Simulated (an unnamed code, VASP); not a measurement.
**C ((9,9) graphene nanotube bundle): VASP beside the unnamed code**

One calculation is typed for both programs; each brings its own data sets. How far apart do they land? The cell is taken from a series of runs on this material, whose earlier steps may have relaxed, scaled, displaced or heated it; both programs get it as it stands.

Calculated with the unnamed code; plane waves, with VASP 6.6.1 beside it; PBE.

**1. The starting structure**

The cell holds 108 atoms: 108 C. Cell: a = 15.506 Å, b = 15.506 Å, c = 7.380 Å, α = 90.0°, β = 90.0°, γ = 120.0°. It derives from C (graphene). Graphene sheet (a = 2.46 A) rolled into an (9,9) tube of diameter 12.21 A, 3 periods, hexagonal bundle with 3.3 A between walls; (so at first; earlier steps may have moved the atoms), displaced by a Gaussian of 0.02 A Then every atom was moved at random, 0.02 A r.m.s. a Cartesian component (hydrogen 0.6 of that). The structure's axis is c.

**2. The unnamed code: single point, PBE**

The unnamed code runs on its default PAW (the set named soft_2) files.

With cell and atoms fixed, the geometry can't cause a difference; cores, projectors, grids and the points listed under the comparison can.

The input, input.yaml:

```yaml
crystal:
  lattice:
    - [15.50642, 0.0, 0.0]
    - [-7.75321, 13.42896, 0.0]
    - [0.0, 0.0, 7.38]
  atoms:
    - { symbol: C, position: [0.41574, 0.05107, 0.16759] }
    - { symbol: C, position: [0.4368, 0.10703, 0.99484] }
    - { symbol: C, position: [0.45201, 0.20444, 0.00281] }
    - { symbol: C, position: [0.45584, 0.25008, 0.1601] }
    - { symbol: C, position: [0.43614, 0.33101, 0.16513] }
    - { symbol: C, position: [0.41906, 0.36536, 0.9994] }
    - { symbol: C, position: [0.36129, 0.4142, 0.33712] }
    - { symbol: C, position: [0.32886, 0.43065, 0.16607] }
    - { symbol: C, position: [0.25133, 0.45613, 0.16457] }
    - { symbol: C, position: [0.20187, 0.45339, 0.0011] }
    - { symbol: C, position: [0.1075, 0.43601, 0.00104] }
    - { symbol: C, position: [0.05263, 0.41795, 0.16831] }
    - { symbol: C, position: [0.95006, 0.36794, 0.16416] }
    - { symbol: C, position: [0.89541, 0.3308, 0.33396] }
    - { symbol: C, position: [0.79386, 0.25165, 0.33793] }
    - { symbol: C, position: [0.75012, 0.20466, 0.17335] }
    - { symbol: C, position: [0.67134, 0.10802, 0.1632] }
    - { symbol: C, position: [0.63172, 0.05251, 0.99279] }
    - { symbol: C, position: [0.58117, 0.94632, 0.996] }
    - { symbol: C, position: [0.56502, 0.89836, 0.16185] }
    - { symbol: C, position: [0.54697, 0.7975, 0.16035] }
    - { symbol: C, position: [0.54478, 0.74903, 0.99409] }
    - { symbol: C, position: [0.56302, 0.66782, 0.00214] }
    - { symbol: C, position: [0.58245, 0.63446, 0.1672] }
    - { symbol: C, position: [0.63722, 0.58299, 0.17101] }
    - { symbol: C, position: [0.66806, 0.56435, 0.99485] }
    - { symbol: C, position: [0.74886, 0.54657, 0.99694] }
    - { symbol: C, position: [0.79531, 0.54612, 0.16805] }
    - { symbol: C, position: [0.89174, 0.56049, 0.16638] }
    - { symbol: C, position: [0.94865, 0.58308, 0.99702] }
[... 72 atom lines left out ...]
    - { symbol: C, position: [0.05392, 0.6389, 0.66338] }
    - { symbol: C, position: [0.10337, 0.66898, 0.83894] }
    - { symbol: C, position: [0.20389, 0.74976, 0.83446] }
    - { symbol: C, position: [0.24691, 0.7954, 0.00283] }
    - { symbol: C, position: [0.32837, 0.89414, 0.99418] }
    - { symbol: C, position: [0.35916, 0.94481, 0.83409] }
kpoints:
  mp_grid: { grid: [1, 1, 1] }
hamiltonian:
  xc: pbe
scf:
  occupations: { method: fermi_dirac, width: 0.05 }
output:
  forces: true
  eigenvalues: true
  populations: true
  stress: true
```

The run is started by

```bash
dft run input.yaml --threads 4 --pin off --max-ram 8192MiB --backend cpu --events-out ev --progress --plain --runs-dir out
```

Numbers of over 12 decimals in the logs are rounded to 6 here.

The program printed:

```text
Engine: dft, aarch64-unknown-linux-gnu
Pseudopotentials: kind: paw
Pseudopotential: C, paw, valence charge 4, recommended cutoff 420 eV (normal), C.paw
Functional definition: PBE
  parameter kappa = 0.804
  parameter beta = 0.066725
  exchange = pbe_x(kappa = kappa, mu = beta*pi^2/3)
  correlation = pbe_c(beta = beta)
Crystal: 108 atoms, lattice volume = 1536.775 Å³
Basis set: ecut = 420 eV, 30037 PW (Γ), exchange–correlation on 216×216×100 points (8 copies of the dense FFT grid, shifted against one another)
Bands: 324, of which v1, the nominal top of the filled ones, is band 216 counted from 1 (215 counted from 0)
Symmetry: 1 space group operations
Space group: P1 (ITA 1), of the structure as read, at distance tolerance 1.2e-4 Å
k-points: 1
Non-local potential: C, projectors of the file, l = 0: 2, l = 1: 2, l = 2: 1
PAW form: soft (Blöchl's): semilocal exchange-correlation on the pseudo side does not see the compensation charge
PAW one-centre angular grid: C, 110 points (default); XC on 64 Gauss nodes
Initial density: superposition of atomic densities (neutral atoms: chi_scale 0, normalization atom), corrected by the library's trained network
Initial wavefunctions: pseudopotential atomic-orbital guess
Functional: x = pbe(κ = 0.804, μ = 0.219515), c = pbe(β = 0.066725)
SCF iter   1: F=—  HF=-27083.381837 eV  |F-HF|=—  |Δ(HF+E_count)|=         —  Δρ=5.01e-3  dr2=6.93e-1  ethr=1.77e-3  ⟨swp⟩=8.0  Hψ=1636  notcnv=0  defer=91
preconditioner: auto → LDOS  [metal: Δε(μ)=0.021 eV  Ē_g=15.005 eV  σ=0.050 eV  W_gap=0.10  n_scr=280 (ndim 8)  ℏωp=19.7 eV  f_vac=0.371  D(μ)=24.45/eV (n_scr^D=128)  β→1.0]
SCF iter   2: F=—  HF=-27083.308587 eV  |F-HF|=—  |Δ(HF+E_count)|=   7.33e-2  Δρ=2.70e-3  dr2=2.02e-1  ethr=1.60e-4  ⟨swp⟩=3.0  Hψ=739  notcnv=0  defer=95
SCF iter   3: F=—  HF=-27083.268126 eV  |F-HF|=—  |Δ(HF+E_count)|=   4.05e-2  Δρ=5.71e-4  dr2=1.42e-2  ethr=4.69e-5  ⟨swp⟩=2.0  Hψ=391  notcnv=0  defer=95
SCF iter   4: F=—  HF=-27083.267042 eV  |F-HF|=—  |Δ(HF+E_count)|=   1.08e-3  Δρ=2.26e-4  dr2=2.40e-3  ethr=3.28e-6  ⟨swp⟩=2.0  Hψ=398  notcnv=0  defer=95
SCF iter   5: F=—  HF=-27083.266881 eV  |F-HF|=—  |Δ(HF+E_count)|=   1.61e-4  Δρ=9.97e-5  dr2=3.94e-4  ethr=5.56e-7  ⟨swp⟩=3.0  Hψ=496  notcnv=0  defer=95
SCF iter   6: F=—  HF=-27083.266858 eV  |F-HF|=—  |Δ(HF+E_count)|=   2.31e-5  Δρ=4.19e-5  dr2=6.17e-5  ethr=9.12e-8  ⟨swp⟩=2.0  Hψ=355  notcnv=0  defer=95
SCF iter   7: F=—  HF=-27083.266122 eV  |F-HF|=—  |Δ(HF+E_count)|=   7.36e-4  Δρ=1.70e-5  dr2=1.03e-5  ethr=1.43e-8  ⟨swp⟩=2.0  Hψ=477  notcnv=0  defer=95
SCF iter   8: F=—  HF=-27083.266124 eV  |F-HF|=—  |Δ(HF+E_count)|=   1.51e-6  Δρ=7.32e-6  dr2=1.64e-6  ethr=2.39e-9  ⟨swp⟩=2.0  Hψ=355  notcnv=0  defer=95
SCF iter   9: F=—  HF=-27083.266124 eV  |F-HF|=—  |Δ(HF+E_count)|=   3.31e-7  Δρ=3.53e-6  dr2=3.44e-7  ethr=3.80e-10  ⟨swp⟩=2.0  Hψ=398  notcnv=0  defer=95
SCF iter  10: F=-27083.266124 eV  HF=-27083.266124 eV  |F-HF|=2.40e-8  |Δ(HF+E_count)|=   8.24e-8  Δρ=1.43e-6  dr2=6.92e-8  ethr=2.31e-11  ⟨swp⟩=27.0  Hψ=2819  notcnv=0
SCF 1 converged in 10 iterations: F = -27083.266124 eV  dr2 = 6.92e-8
  greatest PAW one-centre occupation: 0.695 electrons in one spin orbital (limit 2), on the C atom at site 71 (counted from 0), in its partial waves of l = 0
SCF converged after 10 iterations
Free energy (F): -27083.266124 eV
Harris-Foulkes:  -27083.266124 eV  (|F-HF|=2.40e-8)
Internal energy: -27083.080552 eV  (E = F + TS)
E sigma→0 (E₀):  -27083.173338 eV
Entropy (-TS):   -0.185572 eV (-1.718 meV/atom)
Fermi energy:    2.701337 eV
--- Per-component energies (eV) ---
  E_band       = -2753.949468
  E_kinetic    = 9871.300194
  E_local      = -55148.225792  (includes V_loc(G=0)·N_el)
  E_nonlocal   = 2957.811788
  E_hartree    = 23365.916666
  E_xc         = -5188.805511
  E_vxc        = -6424.116161  (∫ρ·V_xc dr)
  E_paw        = -10735.444935  (= ΣΔE_a)
  E_vpaw       = -742.550862  (= ΣTr[D̂ρ^β])
  E_aug_tail   = 0.000883  (compensation charges beyond the density's cutoff)
  E_ewald      = 7794.366156
  E_smearing   = -0.185572  (= −TS)
  E_closure    = -0.000000  (closes the sum)
  Σ components = -27083.266124   (vs F -27083.266124, Δ=0.00e0)
--- Forces (eV/Å), atoms counted from 1 ---
  atom   1  C      0.19608356     2.19713469    -0.51700868
  atom   2  C      0.09009149    -2.15748939     3.03548623
  atom   3  C      1.01884652    -0.24304035    -2.95283601
  atom   4  C     -0.84776361     0.49780052     4.20972496
  atom   5  C      0.30015306     0.01235916    -0.48550195
  atom   6  C     -0.99156197     0.43297068     0.01956268
  atom   7  C      0.58384344     0.38725807    -1.74425760
  atom   8  C     -2.19888582     1.33810506     0.55073166
  atom   9  C     -0.29111215    -0.91258997     1.44463000
  atom  10  C      3.25612994     1.09846083     0.58405426
  atom  11  C     -4.30490756    -0.87353147    -0.66318707
[...]
atom  55  C     -0.32512748     0.70135999    -0.79347129
  atom  56  C      0.69217255    -1.66969024    -0.65108465
  atom  57  C     -0.57907097     1.55867950    -3.84372134
  atom  58  C     -2.70151403     3.27220796     1.04243605
  atom  59  C      0.34886798    -0.48893379    -1.82109829
  atom  60  C      0.84234034    -0.57100928     1.61261625
  atom  61  C     -0.07032130    -0.78486185    -1.22549132
  atom  62  C      0.73438113     0.56008403     1.18226554
  atom  63  C      1.35105137    -0.70810727     2.07912790
  atom  64  C     -1.98079028    -0.18589789    -0.67813092
  atom  65  C      1.91582594     1.36528992     1.61640070
  atom  66  C     -1.57033053    -2.05086047    -1.50655345
  atom  67  C     -0.61906485    -0.81969986    -4.56783761
[...]
atom 101  C      2.55134762     0.42939975    -0.86748911
  atom 102  C     -2.24953299    -0.93173975     0.37913748
  atom 103  C     -0.09797953    -0.79911435     1.82062503
  atom 104  C      0.57465321     0.82823940    -3.34372575
  atom 105  C     -0.40221377     0.18098108     1.42978265
  atom 106  C      0.71028572    -0.02559900    -0.69386428
  atom 107  C     -0.14762024    -0.11062990     2.64760373
  atom 108  C      0.70318371     1.57582884    -2.10400557
  max |Σ_I F_I| component: 6.92e-5 eV/Å
--- Stress (GPa, compression-positive) ---
        4.184235       0.386153      -0.231168
        0.386153       3.867239       0.251940
       -0.231168       0.251940       2.452606
  P = ⅓ Tr σ = 3.5014 GPa (35.014 kbar)
--- Band table (eV) ---
  k-point 0: bands = [... 212 lower, 2.0806, 2.1493, 2.5377, 2.6990, 2.7164, 2.8115, 3.6896, 3.7987, ... 104 higher]
--- Löwdin populations: 108 sites ---
  site symbol       q [e]
     0      C      3.9624
     1      C      3.9677
     2      C      3.9529
     3      C      3.9573
     4      C      3.9626
     5      C      3.9644
     6      C      3.9612
     7      C      3.9567
     8      C      3.9601
     9      C      3.9589
    10      C      3.9594
    11      C      3.9589
    12      C      3.9667
    13      C      3.9514
    14      C      3.9651
    15      C      3.9538
    16      C      3.9640
    17      C      3.9652
    18      C      3.9611
    19      C      3.9594
    20      C      3.9610
    21      C      3.9595
    22      C      3.9655
    23      C      3.9612
[...]
100      C      3.9600
   101      C      3.9624
   102      C      3.9573
   103      C      3.9533
   104      C      3.9618
   105      C      3.9566
   106      C      3.9584
   107      C      3.9611
  spilling = 0.010089 (of n_electrons = 432.000000)
```

Elapsed: 22 s, on 4 threads of Arm Neoverse V1, shared host; peak memory 1.7 GiB.

In the SCF lines HF is the Harris–Foulkes energy and dr2 the Hartree energy of the density residual, in eV; the loop may stop once dr2 is under the threshold and the program's other checks hold. Hψ counts applications of the Hamiltonian.

The run ends at a pressure of 3.50 GPa, with forces up to 9.3 eV/Å.

**3. VASP: single point, PBE**

The same cell, functional, mesh and smearing now go to VASP, with its own data sets.

Lines of VASP's logs that name or quote its potential files are left out.

The input, INCAR:

```
SYSTEM = C
PREC = Accurate
ENCUT = 600
EDIFF = 1E-06
NELM = 120
ISMEAR = -1
SIGMA = 0.05
LREAL = Auto
ALGO = Normal
GGA = PE
NBANDS = 296
LORBIT = 11
LWAVE = .FALSE.
LCHARG = .FALSE.
ISIF = 2
LASPH = .TRUE.
GGA_COMPAT = .FALSE.
NCORE = 2
```

The input, POSCAR:

```
C
1.0
   15.5064200000      0.0000000000      0.0000000000
   -7.7532100000     13.4289600000      0.0000000000
    0.0000000000      0.0000000000      7.3800000000
C
108
Direct
    0.4157400000      0.0510700000      0.1675900000
    0.4368000000      0.1070300000      0.9948400000
    0.4520100000      0.2044400000      0.0028100000
    0.4558400000      0.2500800000      0.1601000000
    0.4361400000      0.3310100000      0.1651300000
    0.4190600000      0.3653600000      0.9994000000
    0.3612900000      0.4142000000      0.3371200000
    0.3288600000      0.4306500000      0.1660700000
    0.2513300000      0.4561300000      0.1645700000
    0.2018700000      0.4533900000      0.0011000000
    0.1075000000      0.4360100000      0.0010400000
    0.0526300000      0.4179500000      0.1683100000
    0.9500600000      0.3679400000      0.1641600000
    0.8954100000      0.3308000000      0.3339600000
    0.7938600000      0.2516500000      0.3379300000
    0.7501200000      0.2046600000      0.1733500000
    0.6713400000      0.1080200000      0.1632000000
    0.6317200000      0.0525100000      0.9927900000
    0.5811700000      0.9463200000      0.9960000000
    0.5650200000      0.8983600000      0.1618500000
    0.5469700000      0.7975000000      0.1603500000
    0.5447800000      0.7490300000      0.9940900000
    0.5630200000      0.6678200000      0.0021400000
    0.5824500000      0.6344600000      0.1672000000
    0.6372200000      0.5829900000      0.1710100000
    0.6680600000      0.5643500000      0.9948500000
    0.7488600000      0.5465700000      0.9969400000
    0.7953100000      0.5461200000      0.1680500000
    0.8917400000      0.5604900000      0.1663800000
    0.9486500000      0.5830800000      0.9970200000
[... 72 atom lines left out ...]
    0.0539200000      0.6389000000      0.6633800000
    0.1033700000      0.6689800000      0.8389400000
    0.2038900000      0.7497600000      0.8344600000
    0.2469100000      0.7954000000      0.0028300000
    0.3283700000      0.8941400000      0.9941800000
    0.3591600000      0.9448100000      0.8340900000
```

The input, KPOINTS:

```
Automatic mesh
0
Gamma
1 1 1
0 0 0
```

PAW data sets: C (PBE family, release 64).

The run is started by

```bash
mpirun -np 8 vasp_gam
```

The program printed:

```text
[banner, memory and clock lines left out]
running    8 mpi-ranks, on    1 nodes
[...]
LDA part: xc-table for (Slater+PW92), standard interpolation
 POSCAR, INCAR and KPOINTS ok, starting setup
[...]
entering main loop
       N       E                     dE             d eps       ncg     rms          rms(c)
DAV:   1     0.435782050411E+04    0.43578E+04   -0.24537E+05   592   0.153E+03
DAV:   2    -0.493766254035E+03   -0.48516E+04   -0.45937E+04   896   0.347E+02
DAV:   3    -0.103053105694E+04   -0.53676E+03   -0.52880E+03   720   0.120E+02
DAV:   4    -0.104856148390E+04   -0.18030E+02   -0.17936E+02   736   0.246E+01
[...]
DAV:  20    -0.978038135362E+03   -0.17832E-04   -0.37863E-07   424   0.831E-04    0.316E-04
DAV:  21    -0.978038138744E+03   -0.33823E-05   -0.86190E-08   448   0.427E-04    0.204E-04
DAV:  22    -0.978038139096E+03   -0.35156E-06   -0.19669E-08   432   0.231E-04
   1 F= -.97803814E+03 E0= -.97794531E+03  d E =-.185651E+00
```

From OUTCAR (step 3):

```text
  FREE ENERGIE OF THE ION-ELECTRON SYSTEM (eV)
  ---------------------------------------------------
  free  energy   TOTEN  =      -978.0381390956 eV

  energy  without entropy=     -977.8524879153  energy(sigma->0) =     -977.94531351
```

The run ends at a pressure of 3.51 GPa, with forces up to 9.3 eV/Å.

**4. Differences**

Known differences besides the potentials themselves: the cutoff is 420 eV in the unnamed code and 600 eV in VASP (PREC = Accurate, projectors in real space). Total energies have different zeros and are not compared.

The two programs side by side:

| quantity | unnamed code | VASP | difference |
| --- | --- | --- | --- |
| pressure (GPa) | 3.50 | 3.51 | -0.01 |

Forces on 10 of the 108 atoms, those with the largest forces and the largest differences (eV/Å; atoms numbered as in POSCAR):

| atom | unnamed code x, y, z | VASP x, y, z |
| --- | --- | --- |
| C11 | -4.305, -0.874, -0.663 | -4.317, -0.870, -0.665 |
| C39 | 0.837, -0.613, -3.051 | 0.842, -0.609, -3.072 |
| C57 | -0.579, 1.559, -3.844 | -0.589, 1.566, -3.861 |
| C58 | -2.702, 3.272, 1.042 | -2.715, 3.282, 1.039 |
| C67 | -0.619, -0.820, -4.568 | -0.612, -0.824, -4.577 |
| C69 | 2.278, 3.397, -2.019 | 2.287, 3.397, -2.019 |
| C70 | 1.168, 0.726, -0.703 | 1.179, 0.742, -0.700 |
| C71 | -1.798, -5.470, 7.270 | -1.794, -5.480, 7.282 |
| C72 | 0.687, 2.745, -4.769 | 0.693, 2.748, -4.774 |
| C97 | -4.004, 2.189, -1.555 | -4.017, 2.186, -1.555 |

The forces differ by 7.0 meV/Å r.m.s., which is 0.4 % of the r.m.s. force of 1.653 eV/Å (both taken over all components). Where the cell holds vacuum, a pressure given here is an average over it and none of the material.

**5. What came out**

```
r.m.s. force difference (single point, PBE) : 0.43 % of the r.m.s. force
```

The r.m.s. force difference is 0.43 % of the r.m.s. force (single point, PBE), within the 3 % picked in this series as the mark of a large difference. Such differences can come from data sets, numerical settings and the points named under the comparisons, not from the functional's error against experiment.

[Lines on the potential files, build, host, timing and source positions are cut from VASP's logs without a mark.]

[Logs are printed without paths, hosts, clocks, repeated set-up lines and the standing remarks that a program may print on its own settings, such as how far it seeks lower states.]

[Hosts, paths, dates, database ids (printed as entryN), source tags and the programs' standing remarks are cut or masked in the printed files.]

[VASP runs that did not converge can be left out without a line of their own.]
